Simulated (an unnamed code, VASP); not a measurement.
# H3C2N (liquid acetonitrile at 293 K): VASP beside the unnamed code, part 3 of 3

Aim: how closely do two programs agree when they are given the same cell, functional and k mesh? Of the first pair: The cell is taken from a series of runs on this material, whose earlier steps may have relaxed, scaled, displaced or heated it; both programs get it as it stands.

VASP 6.6.1 and the unnamed code.

So far. Step 5 (VASP: single point, PBE with D4, pair 2): The run ends at a pressure of -0.15 GPa, with forces up to 0.39 eV/Å.

### Step 8. The unnamed code: relaxation, PBE with D4

Level of this step: the unnamed code beside VASP: Kohn-Sham DFT, plane waves, PBE with D4 (unnamed code).

This run makes the geometry at which the two programs are then compared.

The structure compared here is the end of the unnamed-code relaxation.

Input file input.yaml:

```yaml
crystal:
  lattice:
    - [11.60062, 0.0, 0.0]
    - [0.0, 11.60062, 0.0]
    - [0.0, 0.0, 11.60062]
  atoms:
    - { symbol: C, position: [0.82924, 0.29466, 0.93836] }
    - { symbol: C, position: [0.70357, 0.32441, 0.94866] }
    - { symbol: "N", position: [0.60658, 0.33376, 0.97125] }
    - { symbol: H, position: [0.86429, 0.27521, 0.02112] }
    - { symbol: H, position: [0.83865, 0.21391, 0.89205] }
    - { symbol: H, position: [0.87698, 0.36271, 0.90005] }
    - { symbol: C, position: [0.47102, 0.09534, 0.09035] }
    - { symbol: C, position: [0.57516, 0.02636, 0.11313] }
    - { symbol: "N", position: [0.66764, 0.99592, 0.13664] }
    - { symbol: H, position: [0.48199, 0.17128, 0.03632] }
    - { symbol: H, position: [0.4066, 0.04596, 0.03999] }
    - { symbol: H, position: [0.43733, 0.1276, 0.17292] }
    - { symbol: C, position: [0.6473, 0.31353, 0.29966] }
    - { symbol: C, position: [0.53044, 0.36918, 0.30039] }
    - { symbol: "N", position: [0.44008, 0.41289, 0.29909] }
    - { symbol: H, position: [0.70876, 0.37265, 0.34494] }
    - { symbol: H, position: [0.64948, 0.22827, 0.33764] }
    - { symbol: H, position: [0.67417, 0.30654, 0.20872] }
    - { symbol: C, position: [0.82735, 0.28435, 0.58736] }
    - { symbol: C, position: [0.94415, 0.26405, 0.55039] }
    - { symbol: "N", position: [0.04209, 0.25545, 0.52523] }
    - { symbol: H, position: [0.79211, 0.37184, 0.58629] }
    - { symbol: H, position: [0.76898, 0.23232, 0.54331] }
    - { symbol: H, position: [0.82931, 0.2512, 0.67277] }
    - { symbol: C, position: [0.1269, 0.95932, 0.50566] }
    - { symbol: C, position: [0.01132, 0.91887, 0.48833] }
    - { symbol: "N", position: [0.91944, 0.88176, 0.4722] }
    - { symbol: H, position: [0.19244, 0.90487, 0.46606] }
    - { symbol: H, position: [0.13943, 0.05008, 0.47642] }
    - { symbol: H, position: [0.14955, 0.9585, 0.59997] }
    - { symbol: C, position: [0.66996, 0.98101, 0.40668] }
    - { symbol: C, position: [0.55351, 0.01313, 0.43144] }
    - { symbol: "N", position: [0.45514, 0.03353, 0.44082] }
    - { symbol: H, position: [0.71736, 0.05066, 0.36414] }
    - { symbol: H, position: [0.71942, 0.96048, 0.48564] }
    - { symbol: H, position: [0.66914, 0.91162, 0.34582] }
    - { symbol: C, position: [0.96303, 0.01321, 0.14653] }
    - { symbol: C, position: [0.08084, 0.01859, 0.17733] }
    - { symbol: "N", position: [0.17891, 0.01699, 0.1926] }
    - { symbol: H, position: [0.92989, 0.10065, 0.13728] }
    - { symbol: H, position: [0.95895, 0.96286, 0.06872] }
    - { symbol: H, position: [0.91639, 0.96078, 0.21413] }
    - { symbol: C, position: [0.65888, 0.67616, 0.07429] }
    - { symbol: C, position: [0.56266, 0.70834, 0.0011] }
    - { symbol: "N", position: [0.48566, 0.74669, 0.9482] }
    - { symbol: H, position: [0.68933, 0.74831, 0.12629] }
    - { symbol: H, position: [0.63198, 0.61042, 0.14081] }
    - { symbol: H, position: [0.73661, 0.64517, 0.03651] }
    - { symbol: C, position: [0.84369, 0.62366, 0.37452] }
    - { symbol: C, position: [0.96341, 0.64992, 0.35038] }
    - { symbol: "N", position: [0.06188, 0.66503, 0.33802] }
    - { symbol: H, position: [0.82434, 0.6329, 0.46672] }
    - { symbol: H, position: [0.78214, 0.68518, 0.33414] }
    - { symbol: H, position: [0.81092, 0.53863, 0.35011] }
    - { symbol: C, position: [0.1129, 0.5681, 0.65015] }
    - { symbol: C, position: [0.99963, 0.54055, 0.68603] }
    - { symbol: "N", position: [0.9054, 0.5193, 0.7099] }
    - { symbol: H, position: [0.12488, 0.66457, 0.64888] }
    - { symbol: H, position: [0.17631, 0.53647, 0.70871] }
    - { symbol: H, position: [0.13144, 0.53359, 0.56882] }
    - { symbol: C, position: [0.21295, 0.69131, 0.03612] }
    - { symbol: C, position: [0.13137, 0.73553, 0.94412] }
    - { symbol: "N", position: [0.06983, 0.77462, 0.87928] }
    - { symbol: H, position: [0.16849, 0.63741, 0.10292] }
    - { symbol: H, position: [0.28654, 0.6426, 0.99904] }
    - { symbol: H, position: [0.24899, 0.77063, 0.07678] }
    - { symbol: C, position: [0.16612, 0.17126, 0.90794] }
    - { symbol: C, position: [0.15666, 0.28845, 0.95125] }
    - { symbol: "N", position: [0.12525, 0.37317, 0.98847] }
    - { symbol: H, position: [0.16712, 0.17166, 0.81138] }
    - { symbol: H, position: [0.24932, 0.13939, 0.93267] }
    - { symbol: H, position: [0.10177, 0.11218, 0.94231] }
    - { symbol: C, position: [0.62396, 0.55068, 0.6575] }
    - { symbol: C, position: [0.50357, 0.57832, 0.66412] }
    - { symbol: "N", position: [0.40677, 0.60144, 0.65827] }
    - { symbol: H, position: [0.63582, 0.5026, 0.57346] }
    - { symbol: H, position: [0.67485, 0.63201, 0.65451] }
    - { symbol: H, position: [0.65732, 0.50782, 0.73297] }
    - { symbol: C, position: [0.33886, 0.27897, 0.64585] }
    - { symbol: C, position: [0.45825, 0.27658, 0.60319] }
    - { symbol: "N", position: [0.5502, 0.2641, 0.5607] }
    - { symbol: H, position: [0.32596, 0.20548, 0.69965] }
    - { symbol: H, position: [0.31226, 0.35934, 0.68791] }
    - { symbol: H, position: [0.28608, 0.26841, 0.57219] }
    - { symbol: C, position: [0.36747, 0.68475, 0.39354] }
    - { symbol: C, position: [0.49032, 0.67156, 0.3983] }
    - { symbol: "N", position: [0.58998, 0.66772, 0.40682] }
    - { symbol: H, position: [0.33842, 0.7464, 0.46248] }
    - { symbol: H, position: [0.35072, 0.72348, 0.30379] }
    - { symbol: H, position: [0.33352, 0.59531, 0.39717] }
    - { symbol: C, position: [0.18013, 0.384, 0.26268] }
    - { symbol: C, position: [0.0597, 0.34906, 0.25623] }
    - { symbol: "N", position: [0.96227, 0.32634, 0.25157] }
    - { symbol: H, position: [0.23089, 0.31797, 0.21663] }
    - { symbol: H, position: [0.1845, 0.46531, 0.22043] }
    - { symbol: H, position: [0.21612, 0.38475, 0.34864] }
    - { symbol: C, position: [0.37109, 0.9, 0.68753] }
    - { symbol: C, position: [0.48412, 0.94208, 0.71229] }
    - { symbol: "N", position: [0.56894, 0.991, 0.72881] }
    - { symbol: H, position: [0.32365, 0.85802, 0.75646] }
    - { symbol: H, position: [0.31488, 0.96762, 0.65602] }
    - { symbol: H, position: [0.38129, 0.83765, 0.61473] }
    - { symbol: C, position: [0.81966, 0.88405, 0.77142] }
    - { symbol: C, position: [0.90141, 0.97629, 0.76661] }
    - { symbol: "N", position: [0.96283, 0.05288, 0.7505] }
    - { symbol: H, position: [0.86178, 0.80116, 0.77752] }
    - { symbol: H, position: [0.76565, 0.90225, 0.85369] }
    - { symbol: H, position: [0.75823, 0.88382, 0.69761] }
kpoints:
  mp_grid: { grid: [1, 1, 1] }
hamiltonian:
  xc: pbe
  dispersion: d4
scf:
  occupations: { method: fermi_dirac, width: 0.05 }
output:
  forces: true
relax:
  f_tol: 0.03
  max_steps: 200
```

On the command line:

```console
> dft run input.yaml --threads 4 --pin off --max-ram 8192MiB --backend cpu --events-out ev --progress --plain --runs-dir out
```

Numbers of over 12 decimals in the logs are rounded to 6 here.

Output:

```text
[...]
Crystal: 108 atoms, lattice volume = 1561.146 Å³
Basis set: ecut = 420 eV, 30551 PW (Γ), exchange–correlation on 160×160×160 points (8 copies of the dense FFT grid, shifted against one another)
Bands: 252, of which v1, the nominal top of the filled ones, is band 144 counted from 1 (143 counted from 0)
Symmetry: 1 space group operations
[...]
k-points: 1
[...]
- { symbol: C, position: [0.356143, 0.856617, 0.728686] }
    - { symbol: C, position: [0.467024, 0.912716, 0.741492] }
    - { symbol: N, position: [0.555806, 0.958334, 0.750180] }
[...]
- { symbol: H, position: [0.365946, 0.763031, 0.738343] }
    - { symbol: C, position: [0.841500, 0.875148, 0.751052] }
    - { symbol: C, position: [0.894321, 0.988085, 0.753925] }
    - { symbol: N, position: [0.936422, 0.079017, 0.755574] }
    - { symbol: H, position: [0.885965, 0.817613, 0.811595] }
    - { symbol: H, position: [0.749728, 0.882889, 0.773434] }
    - { symbol: H, position: [0.848955, 0.839689, 0.663587] }
```

Wall time 6.6 min (4 threads of Arm Neoverse V1, shared host); peak memory 1.5 GiB.

### Step 9. VASP: single point, PBE with D4, pair 3

The same cell, functional, mesh and smearing now go to VASP, with its own data sets.

Input file INCAR:

```
SYSTEM = H3C2N
PREC = Accurate
ENCUT = 520
EDIFF = 1E-06
NELM = 120
ISMEAR = -1
SIGMA = 0.05
LREAL = Auto
ALGO = Normal
GGA = PE
IVDW = 13
NBANDS = 224
LORBIT = 11
LWAVE = .FALSE.
LCHARG = .FALSE.
ISIF = 2
LASPH = .TRUE.
GGA_COMPAT = .FALSE.
EFERMI = MIDGAP
NCORE = 2
```

Input file POSCAR:

```
H3C2N
1.0
   11.6006200000      0.0000000000      0.0000000000
    0.0000000000     11.6006200000      0.0000000000
    0.0000000000      0.0000000000     11.6006200000
C N H
36 18 54
Direct
    0.8170100000      0.3120700000      0.9173700000
    0.6937500000      0.2944900000      0.9063800000
    0.4654500000      0.0497400000      0.0421300000
    0.5744400000      0.0298100000      0.0998200000
    0.6123700000      0.3491000000      0.2239900000
    0.5157500000      0.4236400000      0.1970700000
    0.8702700000      0.2990900000      0.5609600000
    0.9910800000      0.3261400000      0.5444000000
    0.1128600000      0.0393900000      0.4868100000
    0.0109300000      0.9684300000      0.4732400000
    0.6297000000      0.9831900000      0.4488400000
    0.5050800000      0.9770500000      0.4539000000
    0.9607500000      0.9334600000      0.1524900000
    0.0581400000      0.0106700000      0.1643900000
    0.6697000000      0.7085100000      0.1251200000
    0.5784000000      0.7281000000      0.0420100000
    0.8843300000      0.6154400000      0.4073500000
    0.9922400000      0.6500700000      0.3548500000
    0.1110000000      0.5831300000      0.7125600000
    0.9878000000      0.5665500000      0.7225000000
    0.2163000000      0.6615700000      0.0424000000
    0.1568300000      0.7465400000      0.9730400000
    0.1805500000      0.1726300000      0.8939400000
    0.1562400000      0.2932700000      0.9153000000
    0.6019600000      0.5669300000      0.7195700000
    0.4815000000      0.5578000000      0.6883200000
    0.4119600000      0.2475100000      0.6489800000
    0.5088200000      0.2701800000      0.5734700000
    0.3669600000      0.6691000000      0.3921200000
    0.4900900000      0.6781000000      0.4105900000
[... 72 atom lines left out ...]
    0.2949800000      0.8868800000      0.7942600000
    0.3221000000      0.8753700000      0.6423500000
    0.3659500000      0.7630300000      0.7383400000
    0.8859700000      0.8176100000      0.8115900000
    0.7497300000      0.8828900000      0.7734300000
    0.8489600000      0.8396900000      0.6635900000
```

Input file KPOINTS:

```
Automatic mesh
0
Gamma
1 1 1
0 0 0
```

Potentials, in the order of the species: C, N and H (PBE family, release 64).

On the command line:

```console
> mpirun -np 8 vasp_gam
```

Output:

```text
[... set-up lines as in an earlier step ...]
 entering main loop
       N       E                     dE             d eps       ncg     rms          rms(c)
DAV:   1     0.214099061692E+04    0.21410E+04   -0.13843E+05   448   0.114E+03
DAV:   2    -0.429337346271E+03   -0.25703E+04   -0.24443E+04   584   0.268E+02
DAV:   3    -0.725064323142E+03   -0.29573E+03   -0.29321E+03   568   0.944E+01
DAV:   4    -0.732980568514E+03   -0.79162E+01   -0.78800E+01   552   0.184E+01
[...]
DAV:  18    -0.665295132848E+03    0.20903E-05   -0.13016E-05   544   0.958E-03    0.518E-03
DAV:  19    -0.665295131126E+03    0.17221E-05   -0.14703E-06   400   0.423E-03    0.272E-03
DAV:  20    -0.665295130217E+03    0.90901E-06   -0.11726E-06   352   0.374E-03
   1 F= -.66952099E+03 E0= -.66952099E+03  d E =0.000000E+00
```

OUTCAR, selected parts (step 9):

```text
  FREE ENERGIE OF THE ION-ELECTRON SYSTEM (eV)
  ---------------------------------------------------
  free  energy   TOTEN  =      -669.5209861838 eV

  energy  without entropy=     -669.5209861838  energy(sigma->0) =     -669.52098618

[... 1 part as in an earlier step ...]
```

The run ends at a pressure of -0.10 GPa, with forces up to 0.42 eV/Å.

### Step 10. Differences

What differs besides the data sets and the points named for the pairs above, as far as they apply: the cutoff is 420 eV in the unnamed code and 520 eV in VASP (PREC = Accurate, projectors in real space). Total energies have different zeros and are not compared.

The two programs side by side:

```csv
quantity,unnamed code,VASP,difference
gap on the k mesh (eV),6.541,6.553,-0.012
```

Forces on 7 of the 108 atoms, those with the largest forces and the largest differences (eV/Å; atoms numbered as in POSCAR):

```csv
atom,"unnamed code x, y, z","VASP x, y, z"
C34,"0.002, 0.000, 0.000","-0.359, -0.187, -0.031"
N39,"-0.001, 0.001, 0.000","-0.323, 0.249, -0.083"
N41,"-0.007, -0.002, 0.003","-0.335, -0.228, -0.039"
N43,"0.003, 0.004, -0.002","0.324, 0.256, 0.032"
N45,"0.000, 0.000, -0.001","0.349, 0.111, -0.179"
N48,"0.001, 0.002, -0.001","-0.081, 0.397, 0.071"
N54,"0.008, 0.008, 0.001","0.175, 0.367, 0.008"
```

The forces differ by 134 meV/Å r.m.s., where the r.m.s. force is 0.002 eV/Å in the unnamed code and 0.134 eV/Å in VASP: the atoms lie near their places of rest in the unnamed code, so a percentage would say little (all taken over all components). A gap on the mesh is an upper bound, since the band edges may lie between its points.

### Step 11. Outcome

| Item | Value |
| --- | --- |
| r.m.s. force difference (single point, PBE with D4, pair 1) | 16 % of the r.m.s. force |
| r.m.s. force difference (single point, PBE with D4, pair 2) | 127 meV/Å |
| r.m.s. force difference (single point, PBE with D4, pair 3) | 134 meV/Å |

In words: The r.m.s. force difference is 134 meV/Å (single point, PBE with D4, pair 3), beyond the 12 meV/Å picked in this series as the mark of a large difference. What causes the difference of the single point, PBE with D4, pair 1 pair stays open here. What causes the difference of the single point, PBE with D4, pair 2 pair stays open here. What causes the difference of the single point, PBE with D4, pair 3 pair stays open here. Pairs 2 and 3 hold one cell, so they aren't independent. 1 further pair of this series is not shown here. Such differences can come from data sets, numerical settings and the points named under the comparisons, not from the functional's error against experiment.

[Lines on the potential files, build, host, timing and source positions are cut from VASP's logs without a mark.]

[Logs are printed without paths, hosts, clocks, repeated set-up lines and the standing remarks that a program may print on its own settings, such as how far it seeks lower states.]

[Hosts, paths, dates, database ids (printed as entryN), source tags and the programs' standing remarks are cut or masked in the printed files.]

[VASP runs that did not converge can be left out without a line of their own.]
